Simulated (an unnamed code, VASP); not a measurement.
# PbF2 in two plane-wave programs, part 2 of 2

One calculation is typed for both programs; each brings its own data sets. How far apart do they land? The structure shown is the end of the unnamed-code relaxation below.

VASP 6.6.1 and the unnamed code.

So far: Starting point; the unnamed code: relaxation, PBEsol; VASP: single point, PBEsol.

### 3. VASP: single point, PBEsol (continued)

Level of this step: PBEsol; plane waves and PAW (Pb_d, F) (VASP).

Numbers of over 12 decimals in the logs are rounded to 6 here.

Parts of OUTCAR (step 3):

```text
ion  position               nearest neighbor table
   1  0.995  0.010  0.385-   9 2.30   7 2.41   7 2.41   4 2.50   6 2.52   6 2.52   3 3.86   3 3.86
                             2 4.07   2 4.07
   2  0.338  0.323  0.312-   5 2.30   4 2.41   4 2.41   7 2.50   8 2.52   8 2.52   3 3.86   3 3.86
                             1 4.07   1 4.07
   3  0.667  0.667  0.349-   6 2.42   8 2.42   5 2.48   9 2.48   9 2.48   5 2.48   1 3.86   1 3.86
                             2 3.86   2 3.86
   4  0.866  0.268  0.357-   2 2.41   2 2.41   1 2.50
   5  0.245  0.510  0.365-   2 2.30   3 2.48   3 2.48
   6  0.574  0.853  0.409-   3 2.42   1 2.52   1 2.52
   7  0.467  0.066  0.340-   1 2.41   1 2.41   2 2.50
   8  0.760  0.481  0.289-   3 2.42   2 2.52   2 2.52
   9  0.088  0.823  0.332-   1 2.30   3 2.48   3 2.48

  LATTYP: Found a base centered orthorhombic cell.
 ALAT       =     3.9214659243
 B/A-ratio  =     4.6889620254
 C/A-ratio  =     7.3131621298

 Subroutine GETGRP returns: Found  4 space group operations
 (whereof  2 operations were pure point group operations)

The static configuration has the point symmetry C_1h.
 The point group associated with its full space group is C_2h.

 Found     13 irreducible k-points:

   k-points           NKPTS =     13   k-points in BZ     NKDIM =     13   number of bands    NBANDS=     52

   dimension x,y,z NGX =    30 NGY =   70 NGZ =  216
   dimension x,y,z NGXF=    60 NGYF=  140 NGZF=  432

   ENCUT  =  520.0 eV  38.22 Ry    6.18 a.u.   7.29 17.48 53.32*2*pi/ulx,y,z

   NELECT =      84.0000    total number of electrons

 k-points in reciprocal lattice and weights: Automatic mesh
   0.00000000  0.00000000  0.00000000       0.028
   0.16666667  0.00000000  0.00000000       0.111
   0.33333333  0.00000000  0.00000000       0.111
   0.50000000 -0.00000000  0.00000000       0.056
   0.00000000  0.16666667  0.00000000       0.056
   0.33333333  0.16666667  0.00000000       0.056
   0.50000000  0.16666667  0.00000000       0.111
  -0.33333333  0.16666667  0.00000000       0.111
  -0.16666667  0.16666667  0.00000000       0.111
   0.00000000  0.33333333  0.00000000       0.056
  -0.33333333  0.33333333  0.00000000       0.056
  -0.16666667  0.33333333  0.00000000       0.111
   0.00000000  0.50000000  0.00000000       0.028

 dipolmoment           0.000000      0.000000      0.000007 electrons x Angstroem

 average (electrostatic) potential at core
       1-100.1926       2-100.1926       3-100.3004       4 -82.4565       5 -82.8117
       6 -82.0965       7 -82.4565       8 -82.0965       9 -82.8117

 E-fermi :  -3.4566

 k-point     1 :       0.0000    0.0000    0.0000
  band No.  band energies     occupation
    ...
     38      -7.2073      2.00000
     39      -6.9184      2.00000
     40      -6.6744      2.00000
     41      -5.9093      2.00000
     42      -5.5566      2.00000
     43      -1.4413      0.00000
     44      -0.7054      0.00000
     45      -0.3357      0.00000
     46      -0.0919      0.00000
     47       0.0746      0.00000
    ...

 k-point     2 :       0.1667    0.0000    0.0000
  band No.  band energies     occupation
    ...
     38      -7.0270      2.00000
     39      -6.9082      2.00000
     40      -6.4645      2.00000
     41      -5.8190      2.00000
     42      -5.5240      2.00000
     43      -1.1743      0.00000
     44      -0.4451      0.00000
     45      -0.1454      0.00000
     46       0.1447      0.00000
     47       0.2106      0.00000
    ...

 k-point     3 :       0.3333    0.0000    0.0000
  band No.  band energies     occupation
    ...
     38      -6.9234      2.00000
     39      -6.8985      2.00000
     40      -5.9595      2.00000
     41      -5.6762      2.00000
     42      -5.4568      2.00000
     43      -0.6395      0.00000
     44      -0.3564      0.00000
     45       0.0786      0.00000
     46       0.2361      0.00000
     47       0.4154      0.00000
    ...

  Total       -0.1429388     -0.1469852     -0.2077284      0.0000000      0.0518143     -0.0000000
  in kB       -0.2214948     -0.2277649     -0.3218912      0.0000000      0.0802904     -0.0000000
  external PRESSURE =      -0.2570503 kB  Pullay stress =       0.0000000 kB

  energy-cutoff  :      520.00
  volume of cell :     1033.94
      direct lattice vectors                 reciprocal lattice vectors
     3.921465924  0.000000000  0.000000000     0.255006678 -0.054384462  0.000000000
     1.960732962  9.193802401  0.000000000     0.000000000  0.108768925  0.000000000
     0.000000000  0.000000000 28.678316091     0.000000000  0.000000000  0.034869551

 POSITION                                       TOTAL-FORCE (eV/Angst)
 -----------------------------------------------------------------------------------
      3.92147      0.09166     11.05244        -0.000000      0.014329      0.029121
      1.96073      2.97294      8.94756         0.000000     -0.014329     -0.029121
      3.92147      6.12920     10.00000         0.000000     -0.000000      0.000000
      3.92147      2.46011     10.24416         0.000000     -0.002847      0.010593
      1.96073      4.69048     10.47990        -0.000000      0.013011      0.015612
      3.92147      7.84017     11.71575        -0.000000      0.002736      0.010620
      1.96073      0.60449      9.75583        -0.000000      0.002847     -0.010593
      3.92147      4.41823      8.28425         0.000000     -0.002736     -0.010620
      1.96073      7.56792      9.52009         0.000000     -0.013011     -0.015612
 -----------------------------------------------------------------------------------
    total drift:                                0.000047      0.000151      0.000321

  FREE ENERGIE OF THE ION-ELECTRON SYSTEM (eV)
  ---------------------------------------------------
  free  energy   TOTEN  =       -43.5555408984 eV

  energy  without entropy=      -43.5555408984  energy(sigma->0) =      -43.55554090

 vacuum level on the upper side and lower side of the slab         1.280         1.280

 total charge
# of ion       s       p       d       tot
------------------------------------------
    1        1.489   0.372   9.873  11.734
    2        1.489   0.372   9.873  11.734
    3        1.533   0.321   9.874  11.728
    4        1.741   4.312   0.000   6.053
    5        1.741   4.312   0.000   6.054
    6        1.740   4.307   0.000   6.046
    7        1.741   4.312   0.000   6.053
    8        1.740   4.307   0.000   6.046
    9        1.741   4.312   0.000   6.054
--------------------------------------------------
tot         14.954  26.928  29.620  71.502

[... 3 further parts left out ...]
```

The run ends at a pressure of -0.03 GPa, with forces up to 0.032 eV/Å.

### 4. Side by side

Known differences besides the potentials themselves: fixed occupations in the unnamed code, narrow Gaussian smearing in VASP; the unnamed code cuts the interaction across the vacuum, VASP repeats the sheet with a dipole correction (LDIPOL); the unnamed code makes its cores anew for this functional, VASP keeps those of its PBE data sets; the unnamed code takes its cutoff from its data sets, VASP runs at 520 eV. Total energies have different zeros and are not compared.

Compared:

| quantity | unnamed code | VASP | difference |
| --- | --- | --- | --- |
| gap on the k mesh (eV) | 3.893 | 3.888 | +0.005 |

The largest component of a force difference here is 29 meV/Å. A gap on the mesh is an upper bound, since the band edges may lie between its points; neither run holds spin-orbit coupling, which can move the band edges of a compound of Pb. Where the cell holds vacuum, a pressure given here is an average over it and none of the material.

### 5. Summary of results

* difference in gap on the k mesh (single point, PBEsol): 0.0052 eV
* r.m.s. force difference (single point, PBEsol): 11 meV/Å

The r.m.s. force difference is 11 meV/Å (single point, PBEsol), within the 12 meV/Å picked in this series as the mark of a large difference. Such differences can come from data sets, numerical settings and the points named under the comparisons, not from the functional's error against experiment.

Wall times of the underlying runs (PBEsol, PbF2, 9 atoms, k-mesh 6×6×1), on shared hosts:

| program | run | cutoff | hardware | wall time |
| --- | --- | --- | --- | --- |
| VASP | SCF | 520 eV | 2 MPI ranks of Intel Xeon Platinum 8488C (Sapphire Rapids) | not given |
| unnamed code | cell relaxation | 420 eV | 8 threads of Intel Xeon Platinum 8488C (Sapphire Rapids) | 3.5 min |

[Lines on the potential files, build, host, timing and source positions are cut from VASP's logs without a mark.]

[Logs are printed without paths, hosts, clocks, repeated set-up lines and the standing remarks that a program may print on its own settings, such as how far it seeks lower states.]

[Hosts, paths, dates, database ids (printed as entryN), source tags and the programs' standing remarks are cut or masked in the printed files.]

[VASP runs that did not converge can be left out without a line of their own.]
